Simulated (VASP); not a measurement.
Here is the system:

```
MgTe
1.0
    4.86130     0.00000     0.00000
   -2.43065     4.21001     0.00000
    0.00000     0.00000     6.20180
Mg Te
2 2
Direct
  0.33333   0.66667   0.25000
  0.66667   0.33333   0.75000
  0.33333   0.66667   0.75000
  0.66667   0.33333   0.25000
```

Computed with r2SCAN meta-GGA, VASP's PBE PAW potentials (set 64) (plane waves; VASP). Numerical set-up: 400 eV cut-off, 6×6×4 Γ-centred mesh, tetrahedra with Blöchl corrections, potentials Mg Te.

Unless said otherwise, spin-orbit coupling is left out, though it shifts the bands of the heavy elements here.

Problem. Give the energies of bands 3 to 11 at the high-symmetry points, in eV from the valence-band maximum.

Solution. 
| band | Γ | M | K | A | L | H |
|---|---|---|---|---|---|---|
| 3 | -3.97 | -3.95 | -3.71 | -2.44 | -4.42 | -4.35 |
| 4 | -2.21 | -3.10 | -3.29 | -2.44 | -4.42 | -4.35 |
| 5 | -2.20 | -2.89 | -3.29 | -1.68 | -2.17 | -2.94 |
| 6 | -1.06 | -2.87 | -2.33 | -1.68 | -2.17 | -2.94 |
| 7 | -1.06 | -1.75 | -2.33 | -1.68 | -0.98 | -0.52 |
| 8 | 0.00 | -1.17 | -1.75 | -1.68 | -0.98 | -0.52 |
| 9 | 1.15 | 1.78 | 3.65 | 2.92 | 3.18 | 4.24 |
| 10 | 2.36 | 3.82 | 4.31 | 2.92 | 3.18 | 4.24 |
| 11 | 4.21 | 5.02 | 4.31 | 4.37 | 4.33 | 5.31 |

The gap is direct, 1.15 eV, from the valence maximum at Γ to the conduction minimum at Γ.

The structure was generated: MgTe was put into the h-BN type (P6_3/mmc), which need not be its known phase. It was relaxed first, which changed the volume by -38 %.
